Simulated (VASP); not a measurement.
CoSi (B20) is relaxed at rising pressure, each step from the one before. Symmetry mostly holds the structure type, and other phases were not tried. The k-mesh is the same at all pressures shown.

```cif
data_Co4Si4
_chemical_formula_sum 'Co4 Si4'
_space_group_name_H-M_alt 'P213'
_space_group_IT_number 198
_space_group_name_Hall 'P 2ac 2ab 3'
_cell_length_a 4.42997
_cell_length_b 4.42997
_cell_length_c 4.42997
_cell_angle_alpha 90.000
_cell_angle_beta 90.000
_cell_angle_gamma 90.000
loop_
_atom_site_label
_atom_site_type_symbol
_atom_site_symmetry_multiplicity
_atom_site_Wyckoff_symbol
_atom_site_fract_x
_atom_site_fract_y
_atom_site_fract_z
_atom_site_occupancy
Co1 Co 4 a 0.14495 0.14495 0.14495 1
Si1 Si 4 a 0.84322 0.84322 0.84322 1
```

The numbers are results of PBE GGA, VASP's PBE PAW potentials (set 64) (plane waves; VASP), not measurements. Settings: 500 eV cut-off, 7×7×7 Γ-centred mesh, first-order Methfessel-Paxton smearing of 0.10 eV, potentials Co Si.

```json
[
 {"P (GPa)": "0", "V (Å³/atom)": "10.87", "H − H(0) (eV/atom)": "0.000", "space group": "P2_13", "gap on the mesh (eV)": "0.00", "k-mesh": "7×7×7"},
 {"P (GPa)": "5", "V (Å³/atom)": "10.63", "H − H(0) (eV/atom)": "0.335", "space group": "P2_13", "gap on the mesh (eV)": "0.00", "k-mesh": "7×7×7"},
 {"P (GPa)": "10", "V (Å³/atom)": "10.42", "H − H(0) (eV/atom)": "0.664", "space group": "P2_13", "gap on the mesh (eV)": "0.00", "k-mesh": "7×7×7"},
 {"P (GPa)": "20", "V (Å³/atom)": "10.07", "H − H(0) (eV/atom)": "1.303", "space group": "P2_13", "gap on the mesh (eV)": "0.00", "k-mesh": "7×7×7"},
 {"P (GPa)": "30", "V (Å³/atom)": "___", "H − H(0) (eV/atom)": "___", "space group": "P2_13", "gap on the mesh (eV)": "0.00", "k-mesh": "7×7×7"},
 {"P (GPa)": "45", "V (Å³/atom)": "___", "H − H(0) (eV/atom)": "___", "space group": "P2_13", "gap on the mesh (eV)": "0.00", "k-mesh": "7×7×7"}
]
```

Question: What belongs in the gaps?

Answer: 
- 30, V (Å³/atom): 9.77
- 30, H − H(0) (eV/atom): 1.922
- 45, V (Å³/atom): 9.39
- 45, H − H(0) (eV/atom): 2.819

Pressures at which the relaxation failed are left out.

The compound is CoSi in the B20 structure. The run is not spin-polarised, so no magnetic state was tried.
